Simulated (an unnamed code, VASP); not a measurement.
# Cross-check of Si2Ni (NiSi2 strained to the junction's net) between VASP and the unnamed code, part 2 of 2

Aim: how closely do two programs agree when they are given the same cell, functional and k mesh? The cell is generated by rule, not measured, and may not be a known phase. Of the first pair: The structure shown is the start of the unnamed-code relaxation below; VASP solves that cell, so the two are compared at the walk's first step.

VASP 6.6.1 and the unnamed code.

So far: Starting point; the unnamed code: relaxation, PBE; VASP: single point, PBE, start cell, pair 1.

## Step 3: VASP: single point, PBE, start cell, pair 1 (continued)

Level of this step: PBE, no spin polarisation; plane waves and PAW (Si, Ni); invented cell (VASP).

Numbers of over 12 decimals in the logs are rounded to 6 here.

Parts of OUTCAR (step 3):

```text
ion  position               nearest neighbor table
   1  0.000  0.000  0.000-   9 2.33   7 2.38   7 2.38   7 2.38   2 2.73   2 2.73   2 2.73   6 2.73
                             6 2.73   6 2.73
   2  0.333  0.667  0.167-   8 2.33   7 2.38   7 2.38   7 2.38   1 2.73   1 2.73   3 2.73   1 2.73
                             3 2.73   3 2.73
   3  0.667  0.333  0.333-   7 2.33   8 2.38   8 2.38   8 2.38   4 2.73   4 2.73   2 2.73   4 2.73
                             2 2.73   2 2.73
   4  0.000  0.000  0.500-   9 2.33   8 2.38   8 2.38   8 2.38   3 2.73   3 2.73   3 2.73   5 2.73
                             5 2.73   5 2.73
   5  0.333  0.667  0.667-   8 2.33   9 2.38   9 2.38   9 2.38   6 2.73   6 2.73   6 2.73   4 2.73
                             4 2.73   4 2.73
   6  0.667  0.333  0.833-   7 2.33   9 2.38   9 2.38   9 2.38   5 2.73   5 2.73   5 2.73   1 2.73
                             1 2.73   1 2.73
   7  0.667  0.333  0.083-   3 2.33   6 2.33   2 2.38   1 2.38   1 2.38   2 2.38   2 2.38   1 2.38

  LATTYP: Found a hexagonal cell.
 ALAT       =     3.8960000000
 C/A-ratio  =     2.3891973819

 Subroutine GETGRP returns: Found 12 space group operations
 (whereof  6 operations were pure point group operations)

The static configuration has the point symmetry C_3v.
 The point group associated with its full space group is D_3d.

 Found     50 irreducible k-points:

   k-points           NKPTS =     50   k-points in BZ     NKDIM =     50   number of bands    NBANDS=     36

   dimension x,y,z NGX =    30 NGY =   30 NGZ =   70
   dimension x,y,z NGXF=    60 NGYF=   60 NGZF=  140

   ENCUT  =  520.0 eV  38.22 Ry    6.18 a.u.   7.24  7.24 17.31*2*pi/ulx,y,z

   NELECT =      54.0000    total number of electrons

 k-points in reciprocal lattice and weights: Automatic mesh
   0.00000000  0.00000000  0.00000000       0.002
   0.08333333  0.00000000  0.00000000       0.014
   0.16666667 -0.00000000  0.00000000       0.014
   0.25000000  0.00000000  0.00000000       0.014
   0.33333333 -0.00000000  0.00000000       0.014
   0.41666667 -0.00000000  0.00000000       0.014
   0.50000000  0.00000000  0.00000000       0.007
   0.08333333  0.08333333  0.00000000       0.014
   0.16666667  0.08333333  0.00000000       0.028
[...]
-0.25000000 -0.41666667  0.33333333       0.028
   0.33333333  0.33333333  0.33333333       0.009

 average (electrostatic) potential at core
       1 -80.3381       2 -80.3381       3 -80.3381       4 -80.3381       5 -80.3381
       6 -80.3381       7 -82.6713       8 -82.6713       9 -82.6713

 E-fermi :   9.9160

 k-point     1 :       0.0000    0.0000    0.0000
  band No.  band energies     occupation
    ...
     21       9.1840      1.99868
     22       9.1840      1.99868
     23       9.1840      1.99868
     24       9.1840      1.99868
     25       9.4051      1.98798
     26      11.1451      0.00001
     27      11.1451      0.00001
     28      11.5519      0.00000
     29      11.5519      0.00000
     30      11.8028      0.00000
    ...

 k-point     2 :       0.0833    0.0000    0.0000
  band No.  band energies     occupation
    ...
     21       8.3752      2.00000
     22       8.6335      1.99999
     23       9.0405      1.99968
     24       9.3331      1.99414
     25       9.4341      1.98398
     26      10.7370      0.00054
     27      10.7785      0.00036
     28      10.8850      0.00012
     29      11.3276      0.00000
     30      11.6919      0.00000
    ...

 k-point     3 :       0.1667   -0.0000    0.0000
  band No.  band energies     occupation
    ...
     21       7.6508      2.00000
     22       8.0363      2.00000
     23       8.3835      2.00000
     24       8.7684      1.99998
     25       9.2441      1.99759
     26      10.0613      0.37908
     27      10.1645      0.15387
     28      10.2600      0.06215
     29      11.1629      0.00001
     30      11.5693      0.00000
    ...

  Total       -2.7265675     -2.7265675      2.3059889      0.0000000      0.0000000      0.0000000
  in kB      -35.7015706    -35.7015712     30.1945311      0.0000000      0.0000000      0.0000000
  external PRESSURE =     -13.7362035 kB  Pullay stress =       0.0000000 kB

  energy-cutoff  :      520.00
  volume of cell :      122.36
      direct lattice vectors                 reciprocal lattice vectors
     3.896000000  0.000000000  0.000000000     0.256673511  0.148190520  0.000000000
    -1.948000000  3.374035000  0.000000000     0.000000000  0.296381039  0.000000000
     0.000000000  0.000000000  9.308313000     0.000000000  0.000000000  0.107430852

 POSITION                                       TOTAL-FORCE (eV/Angst)
 -----------------------------------------------------------------------------------
      0.00000      0.00000      0.00000        -0.000000      0.000000      0.174632
     -0.00000      2.24936      1.55139         0.000000      0.000000     -0.174632
      1.94800      1.12468      3.10277        -0.000000      0.000000      0.174632
      0.00000      0.00000      4.65416         0.000000      0.000000     -0.174632
     -0.00000      2.24936      6.20554         0.000000      0.000000      0.174632
      1.94800      1.12468      7.75693        -0.000000      0.000000     -0.174632
      1.94800      1.12468      0.77569        -0.000000     -0.000000      0.000000
     -0.00000      2.24936      3.87846         0.000000     -0.000000      0.000000
      0.00000      0.00000      6.98123        -0.000000     -0.000000      0.000000
 -----------------------------------------------------------------------------------
    total drift:                               -0.000000      0.000000     -0.000150

  FREE ENERGIE OF THE ION-ELECTRON SYSTEM (eV)
  ---------------------------------------------------
  free  energy   TOTEN  =       -52.0851009572 eV

  energy  without entropy=      -51.9847159911  energy(sigma->0) =      -52.03490847

 total charge
# of ion       s       p       d       tot
------------------------------------------
    1        0.745   0.824   0.000   1.569
    2        0.745   0.824   0.000   1.569
    3        0.745   0.824   0.000   1.569
    4        0.745   0.824   0.000   1.569
    5        0.745   0.824   0.000   1.569
    6        0.745   0.824   0.000   1.569
    7        0.543   0.756   8.430   9.728
    8        0.543   0.756   8.430   9.728
    9        0.543   0.756   8.430   9.728
--------------------------------------------------
tot          6.102   7.210  25.289  38.601

[... 3 further parts left out ...]
```

The run ends at a pressure of -1.37 GPa, with forces up to 0.17 eV/Å.

## Step 4: Differences

Known differences besides the potentials themselves: the data sets hold 78 valence electrons in the unnamed code (on its default PAW (the set named soft_2) files) and 54 in VASP; the cutoff is 420 eV in the unnamed code and 520 eV in VASP. Total energies have different zeros and are not compared.

Forces (eV/Å; atoms numbered as in POSCAR):

```
atom       unnamed x, y, z          VASP x, y, z
 Si1   0.000, 0.000, 0.173   0.000, 0.000, 0.175
 Si2  0.000, 0.000, -0.173  0.000, 0.000, -0.175
 Si3   0.000, 0.000, 0.173   0.000, 0.000, 0.175
 Si4  0.000, 0.000, -0.173  0.000, 0.000, -0.175
 Si5   0.000, 0.000, 0.173   0.000, 0.000, 0.175
 Si6  0.000, 0.000, -0.173  0.000, 0.000, -0.175
 Ni7   0.000, 0.000, 0.000   0.000, 0.000, 0.000
 Ni8   0.000, 0.000, 0.000   0.000, 0.000, 0.000
 Ni9   0.000, 0.000, 0.000   0.000, 0.000, 0.000
```

The forces differ by 0.6 meV/Å r.m.s., which is 0.8 % of the r.m.s. force of 0.082 eV/Å (both taken over all components).

## Step 5: unnamed code: relaxation, PBE

This run makes the geometry at which the two programs are then compared. The cell compared in this pair holds 123.37 Å³, against 122.36 Å³ for the pair before.

The structure compared here is the end of the unnamed-code relaxation.

This is the run of step 2 again, met here at its other cell.

## Step 6: VASP: single point, PBE, cell relaxed in part, pair 2

The same cell, functional, mesh and smearing now go to VASP, with its own data sets.

INCAR reads:

```
SYSTEM = Si2Ni
PREC = Accurate
ENCUT = 600
EDIFF = 1E-06
NELM = 120
ISMEAR = -1
SIGMA = 0.1
LREAL = .FALSE.
ALGO = Normal
GGA = PE
NBANDS = 36
LASPH = .TRUE.
LORBIT = 11
LWAVE = .FALSE.
LCHARG = .FALSE.
ISIF = 2
GGA_COMPAT = .FALSE.
KPAR = 2
```

POSCAR reads:

```
Si2Ni
1.0
    3.8960000000      0.0000000000      0.0000000000
   -1.9480000000      3.3740349731      0.0000000000
    0.0000000000      0.0000000000      9.3849694596
Si Ni
6 3
Direct
    0.0000000000      0.0000000000      0.0009956070
    0.3333333333      0.6666666667      0.1656710596
    0.6666666667      0.3333333333      0.3343289404
    0.0000000000      0.0000000000      0.4990043930
    0.3333333333      0.6666666667      0.6676622737
    0.6666666667      0.3333333333      0.8323377263
    0.6666666667      0.3333333333      0.0833333333
    0.3333333333      0.6666666667      0.4166666667
    0.0000000000      0.0000000000      0.7500000000
```

KPOINTS reads:

```
Automatic mesh
0
Gamma
12 12 3
0 0 0
```

The projector-augmented-wave data sets are Si and Ni (PBE family, release 64).

The run is started by

```bash
mpirun -np 2 vasp_std
```

Log:

```text
[... set-up lines as in an earlier step ...]
 entering main loop
       N       E                     dE             d eps       ncg     rms          rms(c)
DAV:   1     0.354944443618E+03    0.35494E+03   -0.24952E+04  3600   0.174E+03
DAV:   2    -0.248202062160E+02   -0.37976E+03   -0.36597E+03  3604   0.366E+02
DAV:   3    -0.566549376456E+02   -0.31835E+02   -0.30442E+02  4224   0.117E+02
DAV:   4    -0.580315824427E+02   -0.13766E+01   -0.13620E+01  4464   0.222E+01
[...]
DAV:  13    -0.520986583044E+02    0.77306E-04   -0.61816E-04  4700   0.398E-01    0.340E-02
DAV:  14    -0.520986617852E+02   -0.34808E-05   -0.69255E-05  4724   0.871E-02    0.295E-02
DAV:  15    -0.520986621164E+02   -0.33117E-06   -0.49191E-06  4056   0.120E-02
   1 F= -.52098662E+02 E0= -.52048734E+02  d E =-.998568E-01
```

From OUTCAR (step 6):

```text
  Total       -2.9787286     -2.9787286     -0.0269031      0.0000000     -0.0000000      0.0000000
  in kB      -38.6847799    -38.6847799     -0.3493908      0.0000000     -0.0000000      0.0000000
  external PRESSURE =     -25.9063169 kB  Pullay stress =       0.0000000 kB

 POSITION                                       TOTAL-FORCE (eV/Angst)
 -----------------------------------------------------------------------------------
      0.00000      0.00000      0.00934        -0.000000      0.000000      0.002898
     -0.00000      2.24936      1.55482         0.000000      0.000000     -0.002898
      1.94800      1.12468      3.13767        -0.000000      0.000000      0.002898
      0.00000      0.00000      4.68314         0.000000     -0.000000     -0.002898
     -0.00000      2.24936      6.26599        -0.000000      0.000000      0.002898
      1.94800      1.12468      7.81146         0.000000     -0.000000     -0.002898
      1.94800      1.12468      0.78208         0.000000     -0.000000      0.000000
     -0.00000      2.24936      3.91040        -0.000000     -0.000000      0.000000
      0.00000      0.00000      7.03873         0.000000      0.000000      0.000000
 -----------------------------------------------------------------------------------
    total drift:                                0.000000     -0.000000      0.000000

  FREE ENERGIE OF THE ION-ELECTRON SYSTEM (eV)
  ---------------------------------------------------
  free  energy   TOTEN  =       -52.0986621164 eV

  energy  without entropy=      -51.9988052994  energy(sigma->0) =      -52.04873371

[... 1 part as in an earlier step ...]

[... 2 further parts left out ...]
[key lines of the parts left out:]
E-fermi :   9.7937
```

The run ends at a pressure of -2.59 GPa, with forces up to 0.0029 eV/Å.

## Step 7: Comparison

What differs besides the data sets and the points named for the pairs above, as far as they apply: the data sets hold 78 valence electrons in the unnamed code (on its default PAW (the set named soft_2) files) and 54 in VASP; the cutoff is 420 eV in the unnamed code and 600 eV in VASP; the unnamed code's pressure holds a Pulay correction, VASP's none. Total energies have different zeros and are not compared.

Both answers:

```
      quantity  unnamed  VASP  difference
pressure (GPa)   -2.59  -2.59        0.00
```

## Step 8: Results

| Property | Result |
| --- | --- |
| r.m.s. force difference (single point, PBE, start cell, pair 1) | 0.62 meV/Å |
| difference in pressure (single point, PBE, cell relaxed in part, pair 2) | 0.0039 GPa |

The r.m.s. force difference is 0.62 meV/Å (single point, PBE, start cell, pair 1), within the 12 meV/Å picked in this series as the mark of a large difference. The data sets hold unlike numbers of valence electrons (78 in the unnamed code and 54 in VASP), so part of the differences may come from the potentials. Such differences can come from data sets, numerical settings and the points named under the comparisons, not from the functional's error against experiment.

[Lines on the potential files, build, host, timing and source positions are cut from VASP's logs without a mark.]

[Logs are printed without paths, hosts, clocks, repeated set-up lines and the standing remarks that a program may print on its own settings, such as how far it seeks lower states.]

[Hosts, paths, dates, database ids (printed as entryN), source tags and the programs' standing remarks are cut or masked in the printed files.]

[VASP runs that did not converge can be left out without a line of their own.]
